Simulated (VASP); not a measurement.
Level of theory: PBE GGA, VASP's PBE PAW potentials (set 64) (plane waves; VASP).

Input for VASP

**KPOINTS**
```
Automatic mesh
0
Gamma
1 1 1
0 0 0
```

File POSCAR:
```
AlC62
1.0
  7.1465551589   0.0000000000   0.0000000000
  0.0000000000   7.1465551589   0.0000000000
  0.0000000000   0.0000000000   7.1465551589
C Al
62 1
Direct
  0.4985769018   0.9996994206   0.9996041945
  0.6217765673   0.1282499725   0.1298313795
  0.7473271327   0.2522437914   0.0029493383
  0.8713067744   0.3778440842   0.1298547915
  0.7476475152   0.0022305774   0.2525190878
  0.8726805907   0.1269065252   0.3783174807
  0.9986717206   0.0009187157   0.0012876094
  0.1220234029   0.1260687192   0.1273394967
  0.2465133065   0.2487702122   0.9994722790
  0.3721039850   0.3748497750   0.1254480313
  0.4994552706   0.5001248028   0.0001953470
  0.6247090161   0.6275051871   0.1254299029
  0.7508175049   0.7530562145   0.9994644471
  0.8735073936   0.8775532485   0.1273324105
  0.2466505702   0.9988496791   0.2494666396
  0.3705469814   0.1229076051   0.3764339371
  0.4858249077   0.2416950131   0.2440331734
  0.7578758624   0.5137875175   0.2440677019
  0.8766998936   0.6290582142   0.3764630708
  0.4990194905   0.9994869278   0.5008456423
  0.6239472852   0.1229125983   0.6286765609
  0.7595668675   0.2400204267   0.5148125577
  0.8766724333   0.3756470081   0.6286613395
  0.7504785668   0.9990406616   0.7532829962
  0.8732404115   0.1263421135   0.8789771431
  0.9998667149   0.5010242796   0.9996288291
  0.1226398285   0.6268941875   0.1241991092
  0.2499369109   0.7496520387   0.9984419827
  0.3726940473   0.8769688530   0.1241829507
  0.9973347022   0.2519507761   0.2525251217
  0.1230025244   0.3754583785   0.3766353844
  0.2464559735   0.5003731178   0.2488069863
  0.3636504731   0.6359729640   0.3625808884
  0.4992203243   0.7531650383   0.2487681647
  0.6241523971   0.8765892516   0.3766101872
  0.0000806198   0.9994907892   0.5008063676
  0.1224383120   0.1230551421   0.6279897944
  0.2464126183   0.2469502732   0.5010261334
  0.3652860867   0.3621948582   0.6333572414
  0.6374141242   0.6343098784   0.6333317126
  0.7526589601   0.7531972457   0.5010159502
  0.8765239984   0.8771594888   0.6280066066
  0.2496746106   0.9984417281   0.7501131165
  0.3723557208   0.1229760505   0.8779488760
  0.4984156427   0.2485433668   0.7520562950
  0.6236643652   0.3759055232   0.8772933991
  0.7510351462   0.5011453934   0.7520569330
  0.8766314609   0.6272220023   0.8779559200
  0.0007550734   0.7529455285   0.2494520577
  0.1231046424   0.8764768825   0.3767218893
  0.0001152823   0.5005883740   0.5008707776
  0.1258186833   0.6240440231   0.6249275452
  0.2505125229   0.7490790261   0.4990926848
  0.3755555084   0.8737726081   0.6249122324
  0.0005460124   0.2491001796   0.7532686863
  0.1233079537   0.3750195370   0.8778334584
  0.2518739672   0.4981353235   0.7476046711
  0.3758597060   0.6237242855   0.8744794336
  0.5014498126   0.7477155234   0.7475650853
  0.6245680065   0.8762405164   0.8777890271
  0.0011691694   0.7499240335   0.7501064221
  0.1244947315   0.8750988723   0.8761759036
  0.5615350136   0.4380666504   0.4387546170
```

### INCAR
```
NELMIN = 4
MAGMOM = 63*0.0317
LASPH = .True.   ! aspherical one-centre terms
LREAL = Auto   ! projection in real space or not
ISYM = 0
EDIFF = 1E-6   ! SCF stop (eV)
ALGO = Fast   ! Davidson, then RMM-DIIS
SYSTEM = AlC62
LCHARG = .False.
LORBIT = 11
ISPIN = 2
NELECT = 250.0
LHYPERFINE = .True.
ENCUT = 400
ISMEAR = 0   ! Gaussian
PREC = Normal
SIGMA = 0.05   ! width (eV)
LWAVE = .True.
NELM = 100
GGA = PE
NUPDOWN = 2
```

POTCAR, in this order: C Al (PBE.64 set). Program: vasp_gam. Read from the step before: WAVECAR.

The run wrote:

**OSZICAR**
```
       N       E                     dE             d eps       ncg     rms          rms(c)
DAV:   1    -0.566607534310E+03   -0.56661E+03   -0.56166E-06   576   0.579E-03    0.215E-03
RMM:   2    -0.566607534171E+03    0.13954E-06   -0.98514E-07   383   0.244E-03    0.116E-03
RMM:   3    -0.566607534164E+03    0.68103E-08   -0.22624E-07   418   0.115E-03    0.475E-04
RMM:   4    -0.566607534165E+03   -0.16953E-08   -0.38670E-08   219   0.587E-04
   1 F= -.56660753E+03 E0= -.56660753E+03  d E =-.107589E-04  mag=     2.0000
```

File OUTCAR:
```
------------------------ aborting loop because EDIFF is reached ----------------------------------------
  FORCE on cell =-STRESS in cart. coord.  units (eV):
  Direction    XX          YY          ZZ          XY          YZ          ZX
  --------------------------------------------------------------------------------------
  Total       -4.9413695     -4.9181330     -8.8631710      7.4452084     -6.9711223      6.9729694
  in kB      -21.6904051    -21.5884073    -38.9053618     32.6811393    -30.6001132     30.6082211
  external PRESSURE =     -27.3947247 kB  Pullay stress =       0.0000000 kB
  volume of cell :      365.00
      direct lattice vectors                 reciprocal lattice vectors
     7.146555159  0.000000000  0.000000000     0.139927556  0.000000000  0.000000000
     0.000000000  7.146555159  0.000000000     0.000000000  0.139927556  0.000000000
     0.000000000  0.000000000  7.146555159     0.000000000  0.000000000  0.139927556
 POSITION                                       TOTAL-FORCE (eV/Angst)
 -----------------------------------------------------------------------------------
      3.56311      7.14441      7.14373         0.005307      0.007461      0.003406
      4.44356      0.91655      0.92785        -0.006502      0.001184     -0.002130
      5.34081      1.80267      0.02108         0.002437      0.000250      0.003428
      6.22684      2.70028      0.92801         0.000088      0.001690     -0.003932
      5.34310      0.01594      1.80464        -0.001232     -0.000020     -0.001561
      6.23666      0.90694      2.70367        -0.001433      0.001013      0.001455
      7.13706      0.00657      0.00920        -0.000483     -0.003229     -0.002371
      0.87205      0.90096      0.91004         0.001826      0.005413      0.004250
      1.76172      1.77785      7.14278         0.004854     -0.002376      0.004082
      2.65926      2.67888      0.89652         0.001077      0.005058     -0.004599
      3.56938      3.57417      0.00140         0.001679     -0.003757      0.000030
      4.46452      4.48450      0.89639         0.003279     -0.004961     -0.000468
      5.36576      5.38176      7.14273         0.000354     -0.003799      0.001032
      6.24257      6.27148      0.90999        -0.000954     -0.000836      0.002454
      1.76270      7.13833      1.78283         0.000959     -0.002699     -0.001148
      2.64813      0.87837      2.69021         0.003041      0.000315      0.003798
      3.47197      1.72729      1.74400         0.003434     -0.000061      0.003028
      5.41620      3.67181      1.74424        -0.000997     -0.000808     -0.001527
      6.26538      4.49560      2.69041        -0.000931     -0.001132     -0.002933
      3.56627      7.14289      3.57932         0.003235     -0.002042     -0.002482
      4.45907      0.87840      4.49287        -0.002278      0.002405     -0.002900
      5.42829      1.71532      3.67914        -0.002087     -0.000420     -0.002253
      6.26519      2.68458      4.49276        -0.000947     -0.002233      0.001771
      5.36334      7.13970      5.38338         0.000860     -0.002303     -0.004372
      6.24066      0.90291      6.28166        -0.001973      0.004465     -0.000367
      7.14560      3.58060      7.14390        -0.001510     -0.006056      0.004085
      0.87645      4.48013      0.88760        -0.002980      0.001634     -0.000185
      1.78619      5.35743      7.13542         0.003669     -0.002659      0.006734
      2.66348      6.26731      0.88748        -0.003409      0.000651      0.001119
      7.12751      1.80058      1.80468         0.002512     -0.000955     -0.000379
      0.87904      2.68323      2.69165        -0.000276      0.003211      0.002011
      1.76131      3.57594      1.77811         0.004050     -0.008700     -0.002164
      2.59885      4.54502      2.59120        -0.005200      0.002832      0.012032
      3.56771      5.38254      1.77784         0.005543     -0.007179      0.004604
      4.46054      6.26459      2.69147        -0.006068      0.002890      0.005089
      0.00058      7.14292      3.57904         0.004026      0.001441     -0.008380
      0.87501      0.87942      4.48796        -0.003470      0.003534     -0.000817
      1.76100      1.76484      3.58061         0.008073     -0.001732     -0.010930
      2.61054      2.58845      4.52632        -0.003313      0.007219      0.005512
      4.55532      4.53313      4.52614        -0.010180      0.002150      0.008836
      5.37892      5.38277      3.58054         0.000126     -0.010063     -0.008420
      6.26413      6.26867      4.48808        -0.002145      0.002197     -0.001328
      1.78431      7.13542      5.36072        -0.000852      0.000902     -0.004856
      2.66106      0.87886      6.27431        -0.000718     -0.004836      0.003180
      3.56195      1.77623      5.37461         0.010851      0.000265     -0.004012
      4.45705      2.68643      6.26963        -0.001909      0.003590      0.001554
      5.36731      3.58146      5.37462         0.002163     -0.004119     -0.007239
      6.26490      4.48248      6.27436        -0.001585      0.003148      0.003687
      0.00540      5.38097      1.78272         0.000074     -0.003454      0.004656
      0.87977      6.26379      2.69226        -0.004144      0.006864     -0.002889
      0.00082      3.57748      3.57950         0.000981     -0.004751     -0.002951
      0.89917      4.45977      4.46608         0.001776      0.008432      0.005522
      1.79030      5.35333      3.56679         0.002060     -0.003413      0.006099
      2.68393      6.24446      4.46597        -0.008010      0.004738      0.005502
      0.00390      1.78021      5.38328         0.000525      0.000796     -0.000640
      0.88123      2.68010      6.27349        -0.000160      0.000978     -0.002127
      1.80003      3.55995      5.34280        -0.002081      0.002609     -0.006677
      2.68610      4.45748      6.24952        -0.007631      0.009810      0.000723
      3.58364      5.34359      5.34252        -0.001963     -0.002671     -0.001424
      4.46351      6.26210      6.27317        -0.002571      0.005789      0.003231
      0.00836      5.35937      5.36068        -0.004794     -0.001638      0.001467
      0.88971      6.25394      6.26164         0.007227     -0.004418     -0.009014
      4.01304      3.13067      3.13558         0.008698     -0.007615     -0.006904
 -----------------------------------------------------------------------------------
    total drift:                               -0.042952      0.024971      0.016161
  FREE ENERGIE OF THE ION-ELECTRON SYSTEM (eV)
  ---------------------------------------------------
  free  energy   TOTEN  =      -566.6075341655 eV

  energy  without entropy=     -566.6075234066  energy(sigma->0) =     -566.60752879

 total charge

# of ion       s       p       d       tot
------------------------------------------
    1        0.834   1.745   0.000   2.578
    2        0.826   1.741   0.000   2.566
    3        0.825   1.743   0.000   2.568
    4        0.826   1.741   0.000   2.566
    5        0.825   1.751   0.000   2.576
    6        0.826   1.754   0.000   2.580
    7        0.827   1.751   0.000   2.578
    8        0.826   1.751   0.000   2.577
    9        0.830   1.748   0.000   2.578
   10        0.828   1.745   0.000   2.573
   11        0.825   1.749   0.000   2.574
   12        0.828   1.745   0.000   2.573
   13        0.830   1.748   0.000   2.578
   14        0.826   1.751   0.000   2.577
   15        0.831   1.753   0.000   2.584
   16        0.829   1.755   0.000   2.584
   17        0.843   1.755   0.000   2.597
   18        0.842   1.755   0.000   2.597
   19        0.829   1.755   0.000   2.584
   20        0.825   1.753   0.000   2.579
   21        0.828   1.752   0.000   2.580
...
```
(Selected blocks of OUTCAR.)

At this cut-off the stress carries a Pulay error, which pulls relaxed volumes low. The cell is charged, with a uniform compensating background.  The supercell is sampled at Γ alone, which is coarse: total energies, pressure and levels can be off, energies of defects by several tenths of an eV.

The cell is a supercell with a defect, built from C (diamond): Al_C-vac_C, charge +1. NUPDOWN holds it in a high-spin state of 2 μB, which isn't the ground state by level filling: the lowest empty spin-down level (9.74 eV) lies below the highest filled spin-up level (10.69 eV). The energy and forces belong to this constrained state.
